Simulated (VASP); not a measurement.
OSZICAR of a VASP run on K₂PtC₂ (space group P-3m1):

OSZICAR:
```
...
       N       E                     dE             d eps       ncg     rms          rms(c)
DAV:   1    -0.286294038469E+02   -0.57560E-03   -0.13227E-02   760   0.846E-01    0.104E-01
DAV:   2    -0.286291267433E+02    0.27710E-03   -0.10320E-03   910   0.222E-01    0.491E-02
DAV:   3    -0.286290832950E+02    0.43448E-04   -0.11733E-04   922   0.783E-02    0.210E-02
DAV:   4    -0.286290756929E+02    0.76021E-05   -0.25624E-05  1206   0.343E-02    0.132E-02
DAV:   5    -0.286290759888E+02   -0.29591E-06   -0.26153E-06   822   0.108E-02
  12 F= -.28629076E+02 E0= -.28629076E+02  d E =-.247964E-03
       N       E                     dE             d eps       ncg     rms          rms(c)
DAV:   1    -0.286323368329E+02   -0.32611E-02   -0.11917E-01   748   0.254E+00    0.309E-01
DAV:   2    -0.286298514334E+02    0.24854E-02   -0.93433E-03   910   0.668E-01    0.147E-01
DAV:   3    -0.286294667459E+02    0.38469E-03   -0.10470E-03   922   0.235E-01    0.628E-02
DAV:   4    -0.286293995243E+02    0.67222E-04   -0.23712E-04  1212   0.103E-01    0.395E-02
DAV:   5    -0.286293987275E+02    0.79678E-06   -0.27391E-05  1332   0.325E-02    0.161E-02
DAV:   6    -0.286294008189E+02   -0.20914E-05   -0.58760E-06  1014   0.155E-02    0.397E-03
DAV:   7    -0.286294012108E+02   -0.39189E-06   -0.53563E-07   608   0.581E-03
  13 F= -.28629401E+02 E0= -.28629401E+02  d E =-.573186E-03
       N       E                     dE             d eps       ncg     rms          rms(c)
DAV:   1    -0.286294036349E+02   -0.28161E-05   -0.86734E-05   808   0.679E-02    0.836E-03
DAV:   2    -0.286294016515E+02    0.19834E-05   -0.68406E-06   806   0.180E-02    0.382E-03
DAV:   3    -0.286294013777E+02    0.27381E-06   -0.76028E-07   506   0.649E-03
  14 F= -.28629401E+02 E0= -.28629401E+02  d E =-.573353E-03
       N       E                     dE             d eps       ncg     rms          rms(c)
DAV:   1    -0.286294086212E+02   -0.69697E-05   -0.33017E-04   784   0.134E-01    0.166E-02
DAV:   2    -0.286294011402E+02    0.74810E-05   -0.26574E-05   916   0.356E-02    0.791E-03
DAV:   3    -0.286293999872E+02    0.11530E-05   -0.28976E-06   762   0.126E-02    0.375E-03
DAV:   4    -0.286293998272E+02    0.16004E-06   -0.68847E-07   476   0.586E-03
  15 F= -.28629400E+02 E0= -.28629400E+02  d E =-.571803E-03
       N       E                     dE             d eps       ncg     rms          rms(c)
DAV:   1    -0.286294168207E+02   -0.16834E-04   -0.85695E-04   766   0.185E-01    0.974E-03
DAV:   2    -0.286294172560E+02   -0.43524E-06   -0.23116E-05   928   0.370E-02    0.494E-03
DAV:   3    -0.286294170228E+02    0.23314E-06   -0.20547E-06   722   0.890E-03
  16 F= -.28629417E+02 E0= -.28629417E+02  d E =-.171957E-04
       N       E                     dE             d eps       ncg     rms          rms(c)
DAV:   1    -0.286294257666E+02   -0.85106E-05   -0.19169E-03   760   0.276E-01    0.149E-02
DAV:   2    -0.286294267636E+02   -0.99700E-06   -0.51500E-05   928   0.551E-02    0.792E-03
DAV:   3    -0.286294262194E+02    0.54417E-06   -0.51524E-06   946   0.135E-02
  17 F= -.28629426E+02 E0= -.28629426E+02  d E =-.263922E-04
       N       E                     dE             d eps       ncg     rms          rms(c)
DAV:   1    -0.286294327618E+02   -0.59982E-05   -0.88804E-05   784   0.516E-02    0.294E-03
DAV:   2    -0.286294329046E+02   -0.14276E-06   -0.20646E-06   732   0.106E-02
  18 F= -.28629433E+02 E0= -.28629433E+02  d E =-.668517E-05
       N       E                     dE             d eps       ncg     rms          rms(c)
DAV:   1    -0.286294511654E+02   -0.18404E-04   -0.79182E-04   748   0.156E-01    0.688E-03
DAV:   2    -0.286294524495E+02   -0.12840E-05   -0.20237E-05   880   0.329E-02    0.317E-03
DAV:   3    -0.286294524265E+02    0.22983E-07   -0.92566E-07   552   0.607E-03
  19 F= -.28629452E+02 E0= -.28629452E+02  d E =-.262071E-04
       N       E                     dE             d eps       ncg     rms          rms(c)
DAV:   1    -0.286294835044E+02   -0.31055E-04   -0.31730E-03   748   0.312E-01    0.136E-02
DAV:   2    -0.286294885924E+02   -0.50881E-05   -0.80678E-05   898   0.660E-02    0.589E-03
DAV:   3    -0.286294885478E+02    0.44672E-07   -0.45779E-06   942   0.120E-02
  20 F= -.28629489E+02 E0= -.28629489E+02  d E =-.623284E-04
       N       E                     dE             d eps       ncg     rms          rms(c)
DAV:   1    -0.286295289384E+02   -0.40346E-04   -0.12718E-02   748   0.624E-01    0.272E-02
DAV:   2    -0.286295491916E+02   -0.20253E-04   -0.31999E-04   892   0.132E-01    0.117E-02
DAV:   3    -0.286295488376E+02    0.35400E-06   -0.17281E-05  1086   0.234E-02    0.818E-03
DAV:   4    -0.286295485199E+02    0.31776E-06   -0.10787E-06   638   0.865E-03
  21 F= -.28629549E+02 E0= -.28629549E+02  d E =-.122300E-03
       N       E                     dE             d eps       ncg     rms          rms(c)
DAV:   1    -0.286295396916E+02    0.91460E-05   -0.50975E-02   748   0.125E+00    0.550E-02
DAV:   2    -0.286296228204E+02   -0.83129E-04   -0.12896E-03   898   0.264E-01    0.222E-02
DAV:   3    -0.286296217086E+02    0.11118E-05   -0.69763E-05  1102   0.466E-02    0.151E-02
DAV:   4    -0.286296201961E+02    0.15124E-05   -0.45572E-06   902   0.164E-02    0.896E-03
DAV:   5    -0.286296205765E+02   -0.38034E-06   -0.11855E-06   608   0.764E-03
  22 F= -.28629621E+02 E0= -.28629621E+02  d E =-.194357E-03
       N       E                     dE             d eps       ncg     rms          rms(c)
DAV:   1    -0.286292432743E+02    0.37692E-03   -0.20449E-01   748   0.250E+00    0.110E-01
DAV:   2    -0.286295811051E+02   -0.33783E-03   -0.51812E-03   892   0.530E-01    0.439E-02
DAV:   3    -0.286295763814E+02    0.47237E-05   -0.27875E-04  1102   0.935E-02    0.298E-02
DAV:   4    -0.286295696882E+02    0.66932E-05   -0.19992E-05  1342   0.327E-02    0.169E-02
DAV:   5    -0.286295702455E+02   -0.55726E-06   -0.25965E-06   836   0.113E-02
  23 F= -.28629570E+02 E0= -.28629570E+02  d E =-.144026E-03
       N       E                     dE             d eps       ncg     rms          rms(c)
DAV:   1    -0.286294814271E+02    0.88261E-04   -0.95999E-02   748   0.172E+00    0.757E-02
DAV:   2    -0.286296415655E+02   -0.16014E-03   -0.24445E-03   856   0.363E-01    0.303E-02
DAV:   3    -0.286296390328E+02    0.25327E-05   -0.13266E-04  1090   0.645E-02    0.207E-02
DAV:   4    -0.286296348249E+02    0.42079E-05   -0.99206E-06  1280   0.233E-02    0.116E-02
DAV:   5    -0.286296340040E+02    0.82092E-06   -0.10104E-06   638   0.759E-03
  24 F= -.28629634E+02 E0= -.28629634E+02  d E =-.207785E-03
       N       E                     dE             d eps       ncg     rms          rms(c)
DAV:   1    -0.286296636589E+02   -0.28834E-04   -0.47380E-03   760   0.389E-01    0.200E-02
DAV:   2    -0.286296688301E+02   -0.51713E-05   -0.13695E-04   880   0.912E-02    0.834E-03
DAV:   3    -0.286296684682E+02    0.36189E-06   -0.71205E-06  1006   0.162E-02
  25 F= -.28629668E+02 E0= -.28629668E+02  d E =-.344643E-04
       N       E                     dE             d eps       ncg     rms          rms(c)
DAV:   1    -0.286297064828E+02   -0.37653E-04   -0.42366E-02   748   0.116E+00    0.599E-02
DAV:   2    -0.286297498935E+02   -0.43411E-04   -0.12314E-03   898   0.274E-01    0.251E-02
DAV:   3    -0.286297459634E+02    0.39301E-05   -0.62992E-05  1114   0.487E-02    0.132E-02
DAV:   4    -0.286297432288E+02    0.27346E-05   -0.95143E-06  1244   0.217E-02    0.752E-03
DAV:   5    -0.286297429151E+02    0.31366E-06   -0.67457E-07   648   0.564E-03
  26 F= -.28629743E+02 E0= -.28629743E+02  d E =-.108911E-03
       N       E                     dE             d eps       ncg     rms          rms(c)
DAV:   1    -0.286296095507E+02    0.13368E-03   -0.17022E-01   748   0.234E+00    0.120E-01
DAV:   2    -0.286297902988E+02   -0.18075E-03   -0.49546E-03   892   0.548E-01    0.499E-02
DAV:   3    -0.286297756071E+02    0.14692E-04   -0.25384E-04  1120   0.971E-02    0.258E-02
DAV:   4    -0.286297652927E+02    0.10314E-04   -0.38174E-05  1348   0.435E-02    0.144E-02
DAV:   5    -0.286297649697E+02    0.32301E-06   -0.24790E-06   824   0.106E-02
  27 F= -.28629765E+02 E0= -.28629765E+02  d E =-.130966E-03
       N       E                     dE             d eps       ncg     rms          rms(c)
DAV:   1    -0.286297574698E+02    0.78229E-05   -0.19248E-02   748   0.784E-01    0.409E-02
DAV:   2    -0.286297781849E+02   -0.20715E-04   -0.56602E-04   880   0.185E-01    0.170E-02
DAV:   3    -0.286297763005E+02    0.18845E-05   -0.29209E-05  1138   0.333E-02    0.896E-03
DAV:   4    -0.286297748477E+02    0.14527E-05   -0.40758E-06   832   0.153E-02    0.552E-03
DAV:   5    -0.286297751069E+02   -0.25921E-06   -0.55736E-07   482   0.578E-03
  28 F= -.28629775E+02 E0= -.28629775E+02  d E =-.141103E-03
       N       E                     dE             d eps       ncg     rms          rms(c)
DAV:   1    -0.286298078063E+02   -0.32959E-04   -0.61425E-03   760   0.512E-01    0.389E-02
DAV:   2    -0.286297940227E+02    0.13784E-04   -0.25651E-04   922   0.124E-01    0.174E-02
DAV:   3    -0.286297901735E+02    0.38492E-05   -0.16954E-05  1076   0.299E-02    0.101E-02
DAV:   4    -0.286297892565E+02    0.91706E-06   -0.44572E-06   928   0.152E-02
  29 F= -.28629789E+02 E0= -.28629789E+02  d E =-.141495E-04
```

Task: Which electronic solver shows in the log?

Result: It is blocked Davidson (ALGO = Normal, or the opening steps of other solvers). The INCAR had ALGO = Normal.

Task: Can the final energy be trusted as converged?

Result: The calculation finished and met its thresholds. It stopped with EDIFF = 1E-6, NELM = 100, NSW = 60 and EDIFFG = -0.02 after 29 ionic steps (PBEsol GGA, plane waves, VASP's PBE PAW potentials (set 64)).

The structure comes from a computed database's K2PtC2 entry (P-3m1); how it stands against other phases isn't given here. This run relaxes it. Symmetry was kept, so distortions that lower it aren't found. The start is the result of an earlier pass.
